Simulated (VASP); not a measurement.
Level of theory: PW91 GGA, VASP's PBE PAW potentials (set 64) (plane waves; VASP).

Input for VASP

**POSCAR**
```
PbI2
1.0
  2.3349816193  -4.0443069692   0.0000000000
  2.3349816193   4.0443069692   0.0000000000
  0.0000000000   0.0000000000   7.6131965619
Pb I
1 2
Cart
  0.0000000000   0.0000000000   0.0000000000
  2.3349816193   1.3481050193   1.8682012606
  2.3349816193  -1.3481050193   5.7449953013
```

**INCAR**
```
SYSTEM = PbI2
PREC = Accurate
ENCUT = 520
EDIFF = 1E-6
NELM = 100
ALGO = Normal
LREAL = .FALSE.
LASPH = .TRUE.
ISMEAR = 0
SIGMA = 0.05
GGA = 91
LMAXMIX = 4
LWAVE = .FALSE.
LCHARG = .FALSE.
IBRION = 2
ISIF = 3
NSW = 60
EDIFFG = -0.02
```

**KPOINTS**
```
Automatic mesh
0
Gamma
5 5 3
0 0 0
```

POTCAR, in this order: Pb_d I (PBE.64 set). Program: vasp_std.

Output of the run:

OSZICAR:
```
       N       E                     dE             d eps       ncg     rms          rms(c)
DAV:   1     0.233273488457E+03    0.23327E+03   -0.11600E+04   432   0.132E+03
DAV:   2     0.121643372858E+02   -0.22111E+03   -0.21594E+03   516   0.316E+02
DAV:   3    -0.826865903005E+01   -0.20433E+02   -0.20226E+02   566   0.105E+02
DAV:   4    -0.892825898786E+01   -0.65960E+00   -0.65904E+00   590   0.244E+01
DAV:   5    -0.893792390731E+01   -0.96649E-02   -0.96646E-02   546   0.255E+00    0.310E+00
DAV:   6    -0.869730352163E+01    0.24062E+00   -0.62002E-01   526   0.648E+00    0.213E+00
DAV:   7    -0.868856139824E+01    0.87421E-02   -0.21678E-01   516   0.281E+00    0.109E+00
DAV:   8    -0.869123373835E+01   -0.26723E-02   -0.25937E-02   448   0.156E+00    0.226E-01
DAV:   9    -0.869119604145E+01    0.37697E-04   -0.43400E-03   488   0.537E-01    0.838E-02
DAV:  10    -0.869131235819E+01   -0.11632E-03   -0.52288E-04   452   0.210E-01    0.375E-02
DAV:  11    -0.869134208301E+01   -0.29725E-04   -0.72221E-05   496   0.575E-02    0.134E-02
DAV:  12    -0.869134083280E+01    0.12502E-05   -0.14923E-05   488   0.296E-02    0.528E-03
DAV:  13    -0.869134110278E+01   -0.26997E-06   -0.19981E-06   408   0.791E-03
   1 F= -.86913411E+01 E0= -.86913411E+01  d E =-.869134E+01
       N       E                     dE             d eps       ncg     rms          rms(c)
DAV:   1    -0.869283030218E+01   -0.14895E-02   -0.45748E-02   536   0.287E+00    0.203E-01
DAV:   2    -0.869169992224E+01    0.11304E-02   -0.24479E-03   552   0.671E-01    0.773E-02
DAV:   3    -0.869147876185E+01    0.22116E-03   -0.82644E-04   552   0.357E-01    0.267E-02
DAV:   4    -0.869147902176E+01   -0.25991E-06   -0.17040E-05   540   0.323E-02    0.195E-02
DAV:   5    -0.869148006897E+01   -0.10472E-05   -0.69477E-06   528   0.252E-02    0.570E-03
DAV:   6    -0.869148065807E+01   -0.58911E-06   -0.42481E-07   234   0.613E-03
   2 F= -.86914807E+01 E0= -.86914807E+01  d E =-.139555E-03
```

### OUTCAR
```
------------------------ aborting loop because EDIFF is reached ----------------------------------------
  FORCE on cell =-STRESS in cart. coord.  units (eV):
  Direction    XX          YY          ZZ          XY          YZ          ZX
  --------------------------------------------------------------------------------------
  Total        0.0102904      0.0102904      0.0184131      0.0000000     -0.0000000     -0.0000000
  in kB        0.1149455      0.1149455      0.2056770      0.0000000     -0.0000000     -0.0000000
  external PRESSURE =       0.1451893 kB  Pullay stress =       0.0000000 kB
  volume of cell :      143.43
      direct lattice vectors                 reciprocal lattice vectors
     2.332992176 -4.040861152 -0.000000000     0.214317050 -0.123736001  0.000000000
     2.332992176  4.040861152 -0.000000000     0.214317050  0.123736001 -0.000000000
    -0.000000000  0.000000000  7.607366865     0.000000000  0.000000000  0.131451528
  FREE ENERGIE OF THE ION-ELECTRON SYSTEM (eV)
  ---------------------------------------------------
  free  energy   TOTEN  =        -8.6914806581 eV

  energy  without entropy=       -8.6914806581  energy(sigma->0) =       -8.69148066

 reached required accuracy - stopping structural energy minimisation
```
(Selected blocks of OUTCAR.)

CONTCAR:
```
PbI2
   1.00000000000000
     2.3329921763149177   -4.0408611524369746   -0.0000000000000000
     2.3329921763149177    4.0408611524369746   -0.0000000000000000
    -0.0000000000000000    0.0000000000000000    7.6073668650669068
  Pb              I
     1     2
Direct
     0.0000000000000000    1.0000000000000000    0.0000000000000000
     0.3333330000000032    0.6666669999999968    0.2451645928936980
     0.6666669999999968    0.3333330000000032    0.7548354071063020
```

Without a dispersion term in the relaxation, distances and binding between the weakly bound layers, chains or molecules are unreliable, and so is what depends on them.

The compound is PbI2 in the 1T layered structure. This run relaxes it. Symmetry was kept, so distortions that lower it aren't found. The start is the result of an earlier pass.
